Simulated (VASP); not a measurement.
# Ge4I in VASP: further runs

One slab, Ge4I, is run at these levels: PBE; tasks: work function.

Program: VASP 6.6.1. These are calculated values, not measurements. Logs are shortened: lines on timing, memory, paths and dates and some standing lists are left out, and cuts for length are marked.

## Step 1: The structure

The cell holds a slab with vacuum, 10 atoms: a = 4.016 Å, b = 4.016 Å, c = 29.758 Å, α = 90.00°, β = 90.00°, γ = 120.00°.

The cell was built by a generator and needn't be a form met in nature.

## Step 2: Work function, PBE

INCAR reads:

```
SYSTEM = Ge4I
PREC = Accurate ; ENCUT = 520
EDIFF = 1E-6 ; ISMEAR = 0
SIGMA = 0.03 ; LREAL = .FALSE.
LASPH = .TRUE. ; NELM = 100
ALGO = Normal ; ISIF = 2
LWAVE = .FALSE. ; LCHARG = .TRUE.
LDIPOL = .TRUE. ; IDIPOL = 3
DIPOL = 0.5 0.5 0.500 ; GGA = PE
LVHAR = .TRUE. ; LVACPOTAV = .TRUE.
KPAR = 4
```

KPOINTS reads:

```
Automatic mesh
0
G
  7 7 1
  0 0 0
```

POSCAR reads:

```
Ge4I                                    
1.0
    4.0163665000      0.0000000000      0.0000000000
   -2.0081833000      3.4782754000      0.0000000000
    0.0000000000      0.0000000000     29.7579000000
  Ge              I             
     8     2
Direct
     0.0000000000000000    1.0000000000000000    0.3180217110137299
     0.6666669999999968    0.3333330000000032    0.3457295571399830
     0.6666669999999968    0.3333330000000032    0.4294551068603757
     0.3333330000000032    0.6666669999999968    0.4581487058854835
     0.3333330000000032    0.6666669999999968    0.5418512941145165
     0.0000000000000000    0.0000000000000000    0.5705448931396242
     0.0000000000000000    0.0000000000000000    0.6542704428600172
     0.6666669999999968    0.3333330000000032    0.6819782889862700
     0.6666669999999968    0.3333330000000032    0.7675662649533880
     0.0000000000000000    0.0000000000000000    0.2324337350466121
```

Potentials or basis: VASP PAW PBE potentials, release 64 (Ge_d, I).

On the command line:

```bash
$ cat potpaw_PBE.64/Ge_d/POTCAR potpaw_PBE.64/I/POTCAR > POTCAR
$ mpirun -np 4 vasp_std > vasp.out
```

OUTCAR:

```text
SYSTEM = Ge4I
   PREC = Accurate
   ENCUT = 520
   EDIFF = 1E-6
   ISMEAR = 0
   LREAL = .FALSE.
   LASPH = .TRUE.
   NELM = 100
   ISIF = 2
   GGA = PE

 ion  position               nearest neighbor table
   1  0.000  0.000  0.318-   2 2.46   2 2.46   2 2.46  10 2.55
   2  0.667  0.333  0.346-   1 2.46   1 2.46   1 2.46   3 2.49
   3  0.667  0.333  0.429-   4 2.47   4 2.47   4 2.47   2 2.49
   4  0.333  0.667  0.458-   3 2.47   3 2.47   3 2.47   5 2.49
   5  0.333  0.667  0.542-   6 2.47   6 2.47   6 2.47   4 2.49
   6  0.000  0.000  0.571-   5 2.47   5 2.47   5 2.47   7 2.49
   7  0.000  0.000  0.654-   8 2.46   8 2.46   8 2.46   6 2.49
   8  0.667  0.333  0.682-   7 2.46   7 2.46   7 2.46   9 2.55
   9  0.667  0.333  0.768-   8 2.55
  10  0.000  0.000  0.232-   1 2.55

  LATTYP: Found a hexagonal cell.
 ALAT       =     4.0163665000
 C/A-ratio  =     7.4091594978

  Lattice vectors:

 A1 = (   4.0163665000,   0.0000000000,   0.0000000000)
 A2 = (  -2.0081833000,   3.4782754000,   0.0000000000)
 A3 = (   0.0000000000,   0.0000000000,  29.7579000000)

Analysis of symmetry for initial positions (statically):
=====================================================================
 Subroutine PRICEL returns:
 Original cell was already a primitive cell.

 Routine SETGRP: Setting up the symmetry group for a
 hexagonal supercell.

 Subroutine GETGRP returns: Found 12 space group operations
 (whereof  6 operations were pure point group operations)
 out of a pool of 24 trial point group operations.

The static configuration has the point symmetry C_3v.
 The point group associated with its full space group is D_3d.

Analysis of symmetry for dynamics (positions and initial velocities):
=====================================================================
 Subroutine PRICEL returns:
 Original cell was already a primitive cell.

 Routine SETGRP: Setting up the symmetry group for a
 hexagonal supercell.

 Subroutine GETGRP returns: Found 12 space group operations
 (whereof  6 operations were pure point group operations)
 out of a pool of 24 trial point group operations.

The dynamic configuration has the point symmetry C_3v.
 The point group associated with its full space group is D_3d.

 Subroutine INISYM returns: Found 12 space group operations
 (whereof  6 operations are pure point group operations),
 and found     1 'primitive' translations

----------------------------------------------------------------------------------------

                                     Primitive cell

  volume of cell :     415.7187

  direct lattice vectors                    reciprocal lattice vectors
     4.016366500  0.000000000  0.000000000     0.248981262  0.143749403  0.000000000
    -2.008183300  3.478275400  0.000000000     0.000000000  0.287498799  0.000000000
     0.000000000  0.000000000 29.757900000     0.000000000  0.000000000  0.033604522

  length of vectors
     4.016366500  4.016366508 29.757900000     0.287498800  0.287498799  0.033604522

  position of ions in fractional coordinates (direct lattice)
     0.000000000  0.000000000  0.318021711
     0.666667000  0.333333000  0.345729557
     0.666667000  0.333333000  0.429455107
     0.333333000  0.666667000  0.458148706
     0.333333000  0.666667000  0.541851294
     0.000000000  0.000000000  0.570544893
     0.000000000  0.000000000  0.654270443
     0.666667000  0.333333000  0.681978289
     0.666667000  0.333333000  0.767566265
     0.000000000  0.000000000  0.232433735

  ion indices of the primitive-cell ions
   primitive index   ion index
                 1           1
                 2           2
                 3           3
                 4           4
                 5           5
                 6           6
                 7           7
                 8           8
                 9           9
                10          10

----------------------------------------------------------------------------------------

 KPOINTS: Automatic mesh

Automatic generation of k-mesh.
 Grid dimensions read from file:
 generate k-points for:    7    7    1

 Generating k-lattice:

  Cartesian coordinates                     Fractional coordinates (reciprocal lattice)
     0.035568752  0.020535629  0.000000000     0.142857143  0.000000000  0.000000000
     0.000000000  0.041071257  0.000000000     0.000000000  0.142857143  0.000000000
     0.000000000  0.000000000  0.033604522     0.000000000  0.000000000  1.000000000

  Length of vectors
     0.041071257  0.041071257  0.033604522

  Shift w.r.t. Gamma in fractional coordinates (k-lattice)
     0.000000000  0.000000000  0.000000000

 Subroutine IBZKPT returns following result:
 ===========================================

 Found      8 irreducible k-points:

 Following reciprocal coordinates:
            Coordinates               Weight
  0.000000  0.000000  0.000000      1.000000
  0.142857 -0.000000  0.000000      6.000000
  0.285714 -0.000000  0.000000      6.000000
  0.428571  0.000000  0.000000      6.000000
  0.142857  0.142857  0.000000      6.000000
  0.285714  0.142857  0.000000     12.000000
  0.428571  0.142857  0.000000      6.000000
  0.285714  0.285714  0.000000      6.000000
   k-points           NKPTS =      8   k-points in BZ     NKDIM =      8   number of bands    NBANDS=     75
   number of dos      NEDOS =    301   number of ions     NIONS =     10
   total plane-waves  NPLWV = 201600
   dimension x,y,z NGX =    30 NGY =   30 NGZ =  224
   dimension x,y,z NGXF=    60 NGYF=   60 NGZF=  448
   ions per type =               8   2
   NGX,Y,Z   is equivalent  to a cutoff of  12.42, 12.42, 12.51 a.u.
   NGXF,Y,Z  is equivalent  to a cutoff of  24.84, 24.84, 25.03 a.u.
 SYSTEM =  Ge4I
   PREC   = accura    normal or accurate (medium, high low for compatibility)
   ISTART =      0    job   : 0-new  1-cont  2-samecut
   ICHARG =      2    charge: 1-file 2-atom 10-const
   ISPIN  =      1    spin polarized calculation?
   LNONCOLLINEAR =      F non collinear calculations
   LSORBIT =      F    spin-orbit coupling
   LASPH  =      T    aspherical Exc in radial PAW
   ENCUT  =  520.0 eV  38.22 Ry    6.18 a.u.   7.47  7.47 55.33*2*pi/ulx,y,z
   NELM   =    100;   NELMIN=  2; NELMDL= -5     # of ELM steps
   EDIFF  = 0.1E-05   stopping-criterion for ELM
   LREAL  =      F    real-space projection
   EDIFFG = 0.1E-04   stopping-criterion for IOM
   NSW    =      0    number of steps for IOM
   IBRION =     -1    ionic relax: 0-MD 1-quasi-New 2-CG
   NFREE  =      0    steps in history (QN), initial steepest desc. (CG)
   ISIF   =      2    stress and relaxation
   ISYM   =      2    0-nonsym 1-usesym 2-fastsym
   POTIM  = 0.5000    time-step for ionic-motion
   TEBEG  =    0.0;   TEEND  =   0.0 temperature during run
   PSTRESS=    0.0 pullay stress
   NELECT =     126.0000    total number of electrons
   NUPDOWN=      -1.0000    fix difference up-down
   EMIN   =  10.00;   EMAX   =-10.00  energy-range for DOS
   EFERMI =   0.00;   METHOD = LEGACY
   ISMEAR =     0;   SIGMA  =   0.03  broadening in eV -4-tet -1-fermi 0-gaus
   EFERMI_NEDOS =   21; number of points for ismear=-14 and -15
   IALGO  =     38    algorithm
   IMIX   =      4    mixing-type and parameters
     AMIX     =   0.40;   BMIX     =  1.00
     AMIX_MAG =   1.60;   BMIX_MAG =  1.00
  volume/ion in A,a.u.               =      41.57       280.54
  Fermi-wavevector in a.u.,A,eV,Ry     =   1.099677  2.078088 16.453383  1.209290
  Thomas-Fermi vector in A             =   2.236076
   LORBIT       =      0    0 simple, 1 ext, 2 COOP (PROOUT), +10 PAW based schemes
   GGA     = PE    functional components
   LHFCALC =     F    Hartree Fock is set to
   AEXX    =    0.0000 exact exchange contribution
   IVDW    =     0    specifies the selected vdW correction
   LEPSILON=     F    determine dielectric tensor
   LRPA    =     F    only Hartree local field effects (RPA)
 non-spin polarized calculation
 Gauss-broadening in eV      SIGMA  =   0.03
  energy-cutoff  :      520.00
  volume of cell :      415.72
 maximum number of plane-waves:     11235
 NGX is ok and might be reduce to    30
   NGX = 15   NGY = 15   NGZ =111

 dipolmoment           0.000000      0.000000      0.000000 electrons x Angstroem

 number of electron     126.0000088 magnetization

 dipolmoment           0.000000      0.000000     -0.000000 electrons x Angstroem

 Free energy of the ion-electron system (eV)
  ---------------------------------------------------
  ext. energy  EPLUGINS =         0.00000000
  ---------------------------------------------------
  free energy    TOTEN  =       -39.45591097 eV

  energy without entropy =      -39.45522012  energy(sigma->0) =      -39.45556554

 E-fermi :   1.2088     XC(G=0):  -6.3116

 val. band max:        1.2087777266   @ k =   0.0000   0.0000   0.0000
 cond. band min:       1.2087902361   @ k =   0.0000   0.0000   0.0000
 fundamental gap:      0.0000125096
 Fermi energy:         1.2087839814

 k-point     1 :       0.0000    0.0000    0.0000
  band No.  band energies     occupation
      1     -23.8986      2.00000
      2     -23.8986      2.00000
      3     -23.8986      2.00000
      4     -23.8986      2.00000
      5     -23.8840      2.00000
      6     -23.8839      2.00000
[... 67 lines left out ...]
     74       4.7410      0.00000
     75       4.7737      0.00000

 k-point     2 :       0.1429   -0.0000    0.0000
  band No.  band energies     occupation
      1     -23.9034      2.00000
      2     -23.9034      2.00000
      3     -23.9006      2.00000
      4     -23.9005      2.00000
      5     -23.8828      2.00000
      6     -23.8828      2.00000
[... 460 lines left out ...]
 k-point     8 :       0.2857    0.2857    0.0000
  band No.  band energies     occupation
      1     -23.9138      2.00000
      2     -23.9138      2.00000
      3     -23.9056      2.00000
      4     -23.9056      2.00000
      5     -23.8844      2.00000
      6     -23.8843      2.00000
[... 67 lines left out ...]
     74       6.3351      0.00000
     75       6.4154      0.00000

------------------------ aborting loop because EDIFF is reached ----------------------------------------

  FORCE on cell =-STRESS in cart. coord.  units (eV):
  Direction    XX          YY          ZZ          XY          YZ          ZX
  --------------------------------------------------------------------------------------
  -------------------------------------------------------------------------------------
  Total        5.6437958      5.6437957     -0.0521660     -0.0000001      0.0000000      0.0000000
  in kB       21.7511535     21.7511533     -0.2010475     -0.0000003      0.0000000      0.0000000
  external PRESSURE =      14.4337531 kB  Pullay stress =       0.0000000 kB

 VOLUME and BASIS-vectors are now :
 -----------------------------------------------------------------------------
  energy-cutoff  :      520.00
  volume of cell :      415.72
      direct lattice vectors                 reciprocal lattice vectors
     4.016366500  0.000000000  0.000000000     0.248981262  0.143749403  0.000000000
    -2.008183300  3.478275400  0.000000000     0.000000000  0.287498799  0.000000000
     0.000000000  0.000000000 29.757900000     0.000000000  0.000000000  0.033604522

 POSITION                                       TOTAL-FORCE (eV/Angst)
 -----------------------------------------------------------------------------------
      0.00000      0.00000      9.46366         0.000000     -0.000000     -0.002104
      2.00819      1.15942     10.28819         0.000000      0.000000      0.001724
      2.00819      1.15942     12.77968         0.000000     -0.000000      0.004130
     -0.00000      2.31885     13.63354         0.000000     -0.000000      0.003864
     -0.00000      2.31885     16.12436        -0.000000      0.000000     -0.003864
      0.00000      0.00000     16.97822        -0.000000      0.000000     -0.004130
      0.00000      0.00000     19.46971        -0.000000     -0.000000     -0.001724
      2.00819      1.15942     20.29424        -0.000000      0.000000      0.002104
      2.00819      1.15942     22.84116         0.000000     -0.000000      0.000305
      0.00000      0.00000      6.91674        -0.000000      0.000000     -0.000305
 -----------------------------------------------------------------------------------
    total drift:                               -0.002165      0.001250      0.001530

  FREE ENERGIE OF THE ION-ELECTRON SYSTEM (eV)
  ---------------------------------------------------
  free  energy   TOTEN  =       -39.4559109654 eV

  energy  without entropy=      -39.4552201211  energy(sigma->0) =      -39.45556554

 vacuum level on the upper side and lower side of the slab         5.851         5.851
```

Run time: 2.7 min. Hardware: 4 MPI ranks of Intel Xeon Platinum 8488C (Sapphire Rapids), shared host; peak memory 0.56 GiB.

What came out:

| Item | Value |
| --- | --- |
| Free energy | -39.4559 eV |
| Largest force | 0.004 eV/Å |
| Band gap on the k mesh | none (metal or under the smearing width) |
| Work function of the upper face | 4.64 eV |
| Work function of the lower face | 4.64 eV |

Forces in eV/Å, atoms in the order of the input:
```
Ge   0.000  0.000 -0.002
Ge   0.000  0.000  0.002
Ge   0.000  0.000  0.004
Ge   0.000  0.000  0.004
Ge   0.000  0.000 -0.004
Ge   0.000  0.000 -0.004
Ge   0.000  0.000 -0.002
Ge   0.000  0.000  0.002
I    0.000  0.000  0.000
I    0.000  0.000  0.000
```

Levels at points of the mesh, in eV from the Fermi level:
```
           k point  band 59  band 60  band 61  band 62  band 63  band 64  band 65  band 66  band 67  band 68
(0.00, 0.00, 0.00)    -0.65    -0.24    -0.13    -0.13     0.00     0.00     0.14     0.38     0.60     1.82
```

(Continued in part 2 of 2.)
